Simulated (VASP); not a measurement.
Input:

```
CELL_PARAMETERS angstrom
     -2.51000     2.51000     2.51000
      2.51000    -2.51000     2.51000
      2.51000     2.51000    -2.51000
ATOMIC_POSITIONS crystal
  Ba 0.00000 0.00000 0.00000
```

Computed with PBE GGA, VASP's PBE PAW potentials (set 64) (plane waves; VASP). Numerical set-up: 300 eV cut-off, 8×8×8 Γ-centred mesh, Fermi-Dirac smearing of 0.14 eV, potentials Ba_sv.

At this cut-off the stress carries a Pulay error, which pulls relaxed volumes low.

The ions, cell shape and volume are relaxed. Which structure does the run end with?

```
CELL_PARAMETERS angstrom
     -2.51865     2.51865     2.51865
      2.51865    -2.51865     2.51865
      2.51865     2.51865    -2.51865
ATOMIC_POSITIONS crystal
  Ba 0.00000 0.00000 0.00000
```
Space group Im-3m (229), at a tolerance of 0.03 Å.

How do energy and volume change from the first to the last step?

The energy (σ→0) changes by +0.2 meV/atom and the volume by +1.0 %, in 3 ionic steps. The small rise doesn't mean that the starting cell is more stable: with Fermi-Dirac smearing, forces and stress belong to the electronic free energy, not to E(σ→0), which can therefore rise as the cell relaxes.

```json
[
 {"step": "1", "E(σ→0) (eV)": "-1.9060", "max force (eV/Å)": "0.000", "pressure (GPa)": "0.08", "volume (Å³)": "63.25"},
 {"step": "2", "E(σ→0) (eV)": "-1.9060", "max force (eV/Å)": "0.000", "pressure (GPa)": "0.04", "volume (Å³)": "63.55"},
 {"step": "3", "E(σ→0) (eV)": "-1.9058", "max force (eV/Å)": "0.000", "pressure (GPa)": "0.00", "volume (Å³)": "63.91"}
]
```

The structure is a typed Ba crystal. This run relaxes it. Symmetry was kept, so distortions that lower it aren't found. The run is one of a series of settings (EDIFFG = -0.01, IBRION = 2, ISIF = 3, NSW = 50 against the base run), some of them coarse on purpose.
